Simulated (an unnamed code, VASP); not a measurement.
# Ag2Pd (Ag-Pd-Ag stack, (111) layers) in two plane-wave programs

Wanted: the spread between two codes on one cell, functional and k mesh. The cell is taken from a series of runs on this material, whose earlier steps may have relaxed, scaled, displaced or heated it; both programs get it as it stands.

Calculated with the unnamed code; plane waves, with VASP 6.6.1 beside it; PBEsol.

## (1) Starting point

The cell holds 3 atoms: 2 Ag and 1 Pd. Cell: a = 2.769 Å, b = 2.769 Å, c = 32.784 Å, α = 90.0°, β = 90.0°, γ = 120.0°. It derives from Ag2Pd. Vacuum lies along c.

## (2) the unnamed code: zone-centre phonons, PBEsol

The unnamed code runs on its default PAW (the set named soft_2) files.

Second derivatives magnify differences that forces hide, and they need a tight electronic threshold.

File input.yaml:

```yaml
crystal:
  lattice:
    - [2.7690707875, -2.9061e-06, 0.0]
    - [-1.384532877, 2.3980870999, 0.0]
    - [0.0, 0.0, 32.7835731424]
  atoms:
    - { symbol: Ag, position: [0.0, 0.0, 0.1660305276] }
    - { symbol: Pd, position: [0.3333333333, 0.6666666667, 0.2362736657] }
    - { symbol: Ag, position: [0.6666666667, 0.3333333333, 0.3065168037] }
  periodic: [true, true, false]
kpoints:
  mp_grid: { grid: [6, 6, 1] }
hamiltonian:
  xc: pbesol
scf:
  occupations: { method: methfessel_paxton, width: 0.2 }
output:
  eigenvalues: true
phonons:
  method: dfpt
  qmesh: [2, 2, 1]
  temperatures: { t_max: 1000, t_step: 50 }
  qpath:
    path:
      - [0.0, 0.0, 0.0]
      - [0.5, 0.0, 0.0]
      - [0.33333333, 0.33333333, 0.0]
      - [0.0, 0.0, 0.0]
    npoints: 10
```

Command:

```
> dft run input.yaml --threads 4 --pin off --max-ram 16384MiB --backend cpu --events-out ev --progress --plain --runs-dir out
```

Numbers of over 12 decimals in the logs are rounded to 6 here.

The log of the run:

```text
Warning: crystal.symmetry: narrowed to the stabiliser of the run's FFT grids — unitary ops 12 → 6. A phonons.method: dfpt run fills in the rows of the dynamical matrix that it does not solve by its symmetry operations, which is exact only for operations that map its FFT grids onto themselves: filled in by any other, the frequencies could depend on the order in which like atoms are typed, or, by more than the grids' own error, on where the crystal sits among the grids' points. Excluded: 6 operations. The run can therefore solve more perturbations, solve them on more k-points, or both, and cost more. [rest of the remark cut]
Engine: dft, aarch64-unknown-linux-gnu
Pseudopotentials: kind: paw
Pseudopotential: Ag, paw, valence charge 19, recommended cutoff 420 eV (normal), Ag.paw
Pseudopotential: Pd, paw, valence charge 18, recommended cutoff 420 eV (normal), Pd.paw
Functional definition: PBEsol
  exchange = pbesol_x
  correlation = pbesol_c
Crystal: 3 atoms, lattice volume = 217.698 Å³
Basis set: ecut = 420 eV, 4285 PW (Γ), exchange–correlation on 40×40×450 points (8 copies of the dense FFT grid, shifted against one another)
Bands: 34, of which v1, the nominal top of the filled ones, is band 28 counted from 1 (27 counted from 0)
Symmetry: 12 space group operations
k-points: 7 of 36 (irreducible under 6 space group operations, time reversal used)
Non-local potential: Ag, projectors of the file, l = 0: 3, l = 1: 2, l = 2: 2, l = 3: 1
Non-local potential: Pd, projectors of the file, l = 0: 2, l = 1: 2, l = 2: 2, l = 3: 1
PAW form: soft (Blöchl's): semilocal exchange-correlation on the pseudo side does not see the compensation charge
PAW frozen core: Ag, regenerated for the run's functional, and the local potential with it (the file was generated under x = pbe(κ = 0.804, μ = 0.219515), c = pbe(β = 0.066725))
PAW frozen core: Pd, regenerated for the run's functional, and the local potential with it (the file was generated under x = pbe(κ = 0.804, μ = 0.219515), c = pbe(β = 0.066725))
PAW one-centre angular grid: Ag, 590 points (default); XC on 64 Gauss nodes
PAW one-centre angular grid: Pd, 590 points (default); XC on 64 Gauss nodes
Initial density: superposition of atomic densities (neutral atoms: chi_scale 0, normalization atom), corrected by the library's trained network
Initial wavefunctions: pseudopotential atomic-orbital guess
Functional: x = pbesol(κ = 0.804, μ = 0.123457), c = pbesol(β = 0.046)
SCF iter   1: F=—  HF=-21950.509179 eV  |F-HF|=—  |Δ(HF+E_count)|=         —  Δρ=4.74e-3  dr2=6.84e-2  ethr=1.77e-3  ⟨swp⟩=14.6  Hψ=1775  notcnv=0
preconditioner: auto → Resta (q_TF=auto, 2.176 Å⁻¹)  ε∞=3.7  [insulator: Δε(μ)=0.637 eV  Ē_g=8.675 eV  σ=0.200 eV  W_gap=1.05  n_scr=22 (ndim 8)  ℏωp=14.2 eV  f_vac=0.743  D(μ)=-0.27/eV (n_scr^D=0)  ε∞_Penn≈3.7  vacuum switching on, ρ_ref=5.5e-3 e/Å³]
SCF iter   2: F=—  HF=-21950.491363 eV  |F-HF|=—  |Δ(HF+E_count)|=   1.78e-2  S|Δr|=    0.00e0  Δρ=2.32e-3  dr2=1.12e-2  ethr=1.22e-4  ⟨swp⟩=3.6  Hψ=592  notcnv=0
preconditioner: auto → LDOS  [insulator: Δε(μ)=0.518 eV  Ē_g=8.697 eV  σ=0.200 eV  W_gap=0.97  n_scr=22 (ndim 8)  ℏωp=14.2 eV  f_vac=0.743  D(μ)=0.93/eV (n_scr^D=8)  ε∞_Penn≈3.7  β→1.0]
SCF iter   3: F=—  HF=-21950.496423 eV  |F-HF|=—  |Δ(HF+E_count)|=   5.06e-3  S|Δr|=    0.00e0  Δρ=1.96e-3  dr2=1.70e-2  ethr=2.00e-5  ⟨swp⟩=3.0  Hψ=460  notcnv=0
SCF iter   4: F=—  HF=-21950.489985 eV  |F-HF|=—  |Δ(HF+E_count)|=   6.44e-3  S|Δr|=    0.00e0  Δρ=5.32e-4  dr2=2.71e-4  ethr=2.00e-5  ⟨swp⟩=2.7  Hψ=349  notcnv=0
SCF iter   5: F=—  HF=-21950.490112 eV  |F-HF|=—  |Δ(HF+E_count)|=   1.26e-4  S|Δr|=    0.00e0  Δρ=1.97e-4  dr2=8.04e-5  ethr=4.85e-7  ⟨swp⟩=3.1  Hψ=556  notcnv=0  defer=1
SCF iter   6: F=—  HF=-21950.490105 eV  |F-HF|=—  |Δ(HF+E_count)|=   6.13e-6  S|Δr|=    0.00e0  Δρ=4.33e-5  dr2=5.29e-6  ethr=1.44e-7  ⟨swp⟩=3.0  Hψ=467  notcnv=0  defer=1
SCF iter   7: F=—  HF=-21950.490092 eV  |F-HF|=—  |Δ(HF+E_count)|=   1.36e-5  S|Δr|=    0.00e0  Δρ=1.83e-5  dr2=1.16e-6  ethr=9.45e-9  ⟨swp⟩=3.1  Hψ=523  notcnv=0  defer=1
SCF iter   8: F=—  HF=-21950.490092 eV  |F-HF|=—  |Δ(HF+E_count)|=   5.75e-7  S|Δr|=    0.00e0  Δρ=5.30e-6  dr2=5.98e-8  ethr=2.06e-9  ⟨swp⟩=2.6  Hψ=353  notcnv=0  defer=1
SCF iter   9: F=—  HF=-21950.490093 eV  |F-HF|=—  |Δ(HF+E_count)|=   8.00e-8  S|Δr|=    0.00e0  Δρ=2.25e-6  dr2=7.83e-9  ethr=1.07e-10  ⟨swp⟩=3.1  Hψ=534  notcnv=0  defer=1
SCF iter  10: F=—  HF=-21950.490093 eV  |F-HF|=—  |Δ(HF+E_count)|=   1.04e-9  S|Δr|=    0.00e0  Δρ=5.05e-7  dr2=3.55e-10  ethr=1.40e-11  ⟨swp⟩=3.6  Hψ=511  notcnv=0  defer=1
SCF iter  11: F=—  HF=-21950.490093 eV  |F-HF|=—  |Δ(HF+E_count)|=  2.66e-10  S|Δr|=    0.00e0  Δρ=1.04e-7  dr2=1.48e-11  ethr=1.00e-12  ⟨swp⟩=3.6  Hψ=507  notcnv=0  defer=1
SCF iter  12: F=-21950.490093 eV  HF=-21950.490093 eV  |F-HF|=1.46e-10  |Δ(HF+E_count)|=  2.26e-10  S|Δr|=    0.00e0  Δρ=2.51e-8  dr2=2.13e-12  ethr=1.00e-12  ⟨swp⟩=20.3  Hψ=1818  notcnv=0
SCF 1 converged in 12 iterations: F = -21950.490093 eV  dr2 = 2.13e-12
  greatest PAW one-centre occupation: 1.001 electrons in one spin orbital (limit 2), on the Ag atom at site 2 (counted from 0), in its partial waves of l = 0
phonons: the bands overlap, so this run is a metal and interpolates without the dipole-dipole term. If the crystal is really an insulator or semiconductor, its LO-TO splitting is missing
NSCF: frozen V_eff on 7 k-points
WARN: eigensolver did not converge (k=2): 1 band(s) unlocked after 2 eigensolves, warm-restarted (20 sweeps on the last) at ethr=2.60e-12 eV (storage-precision floor; scheduled 1.00e-12 eV) (lowest unlocked band 33, counted from 0; max residual 2.43e-5 eV among the unlocked bands, 2.43e-5 eV over every band; other slots of this pass that fall short are told together in one closing line; warning suppressed until the next SCF loop or pass starts)
WARN: eigensolver did not converge in 2 slots of this pass, the one above among them; of largest residual over every band (k=5): 1 band(s) unlocked (lowest unlocked band 33, counted from 0; max residual 2.54e-4 eV among the unlocked bands, 2.54e-4 eV over every band); of lowest unlocked band (k=2): band 33
NSCF: frozen V_eff on 20 k-points
DFPT response loops at q = (0, 0, 0) (fractional): preconditioner auto → none (partly filled bands, converged f_vac=0.744); β = 0.50; Broyden in place of MSR1
NSCF: frozen V_eff on 40 k-points
DFPT response loops at q = (0, -0.5, 0) (fractional): mixed as the last ones told, above
SCF converged after 12 iterations
Stability not checked: this state was not tested for a lower state beside it, because cold or Methfessel-Paxton smearing, or corrected tetrahedra, fill the levels in a way that the test cannot read (fill_not_monotonic; see scf.lower_state_search)
Free energy (F): -21950.490093 eV
Harris-Foulkes:  -21950.490093 eV  (|F-HF|=1.46e-10)
Internal energy: -21950.500901 eV  (E = F + TS)
E sigma→0 (E₀):  -21950.492795 eV
Entropy (-TS):   0.010808 eV (3.603 meV/atom)
Fermi energy:    -4.913471 eV
Step filling:    the computed levels leave a gap of 0.5709 eV = 2.9 smearing widths at the electron count; against every level under it full and every level over it empty, smearing changes F+E_penalty+E_count by +6.810 meV and its σ→0 estimate by +4.108 meV
--- Per-component energies (eV) ---
  E_band       = -1856.874622
  E_kinetic    = 1570.266817
  E_local      = -261049.352884  (includes V_loc(G=0)·N_el)
  E_nonlocal   = 385.272053
  E_hartree    = 129535.046920
  E_xc         = -534.455770
  E_vxc        = -679.068268  (∫ρ·V_xc dr)
  E_paw        = -11355.152836  (= ΣΔE_a)
  E_vpaw       = -1154.087092  (= ΣTr[D̂ρ^β])
  E_aug_tail   = 0.000788  (compensation charges beyond the density's cutoff)
  E_ewald      = 119496.926010
  E_core_change = 0.948002  (= ΣΔE_core)
  E_smearing   = 0.010808  (= −TS)
  E_closure    = 0.000000  (closes the sum)
  Σ components = -21950.490093   (vs F -21950.490093, Δ=0.00e0)
--- Band table (eV; the first three rows and the last of 7) ---
  k-point 0: bands = [... 24 lower, -7.5983, -6.7046, -6.7046, -5.5808, -5.1964, -5.1964, -4.0414, -0.1940 (-0.2162°), ... 2 higher]
  k-point 1: bands = [... 24 lower, -7.7185, -6.9567, -6.2454, -5.6806, -5.2608, -4.4908, -2.2604, 0.4808 (0.4642°), ... 2 higher]
  k-point 2: bands = [... 24 lower, -7.2189, -5.7941, -5.4071, -5.0815, -5.0617, -2.4188, 0.5493, 2.4305 (2.4256°), ... 2 higher]
  k-point 6: bands = [... 24 lower, -6.3878, -6.3878, -5.3940, 0.7978, 0.7978, 0.9587, 1.1401, 2.1879, ... 2 higher]
  ° read free of the cell's end (the report's vacuum.weakly_bound_levels)
--- Phonons (Γ-DFPT): 6 representative perturbations + reference (Σ response iterations 26) ---
  ASR residual: 3.991e-4 → 0.000e0 eV/Å²; symmetrization residual: 1.344e-4 eV/Å²
  The last average, over the group as it would stand without the narrowing to the FFT grids, took up to 1.878e-5 eV/Å² of the zone centre's force constants
  ASR residual per site (eV/Å²): 2.89e-4 3.99e-4 3.27e-4
  Γ frequencies (cm⁻¹): 0.00 0.00 0.00 43.67 43.67 74.20 74.20 111.48 180.77
--- Phonons (arbitrary-q DFPT): 2 irreducible q on the 2×2×1 mesh ---
  q = [0.0000, 0.0000, 0.0000] (star 1, of the zone-centre solve; hermiticity 3.14e-5, symmetrization 2.14e-6, taken by the last average 2.19e-6): -0.00 0.00 0.00 43.67 43.67 74.20 74.20 111.48 180.77
  q = [0.0000, -0.5000, 0.0000] (star 3, 9 solved perturbations in 159 linear systems a pass and spin channel, the states on 20 of 36 k-point pairs; hermiticity 1.40e-5, symmetrization 5.65e-6, taken by the last average 2.29e-6): 79.74 107.02 107.15 112.54 150.80 155.25 196.14 196.92 207.60
  sum rule: each row above includes the acoustic sum rule's correction from the zone centre's row sums; it moved no ω² by more than (1.01 cm⁻¹)²
  mesh force constants: q→R imaginary residual 1.28e-17; ASR residual 3.991e-4 → 0.000e0 eV/Å²; symmetrization residual 7.105e-15 eV/Å²
  interpolated dispersion: 31 rows × 9 modes
  density of states and harmonic sums: on the 26×26×1 q-mesh, interpolated from the force constants of a 2×2×1 supercell (no non-analytic term)
  largest difference from the sums on the solved wave vectors: F 1.32e-1 eV, S 1.95e-4 and C_V 6.35e-5 eV/K
  zero-point energy: 0.072852 eV/cell   skipped modes (ω ≤ 0): 4, of them read as no rigid motion or as one in doubt: 1 (8.876e-3 modes/cell left out, lowest -5.88 cm⁻¹)   left out of the sums: 1.48e-3 of the cell's modes: C_V's classical limit lies that fraction below 3 k_B per atom; for a crystal, a wire or a layer, F and S can be off by more, and a phonons.interpolated_qmesh denser along its periods is the remedy for the sampling
```

Wall time 58 s (4 threads of Arm Neoverse V2, shared host); peak memory 0.95 GiB.

In the SCF lines HF is the Harris–Foulkes energy and dr2 the Hartree energy of the density residual, in eV; the loop may stop once dr2 is under the threshold and the program's other checks hold. Hψ counts applications of the Hamiltonian.

(Part 1 of 2 ends here.)

[Lines on the potential files, build, host, timing and source positions are cut from VASP's logs without a mark.]

[Logs are printed without paths, hosts, clocks, repeated set-up lines and the standing remarks that a program may print on its own settings, such as how far it seeks lower states.]

[Hosts, paths, dates, database ids (printed as entryN), source tags and the programs' standing remarks are cut or masked in the printed files.]

[VASP runs that did not converge can be left out without a line of their own.]
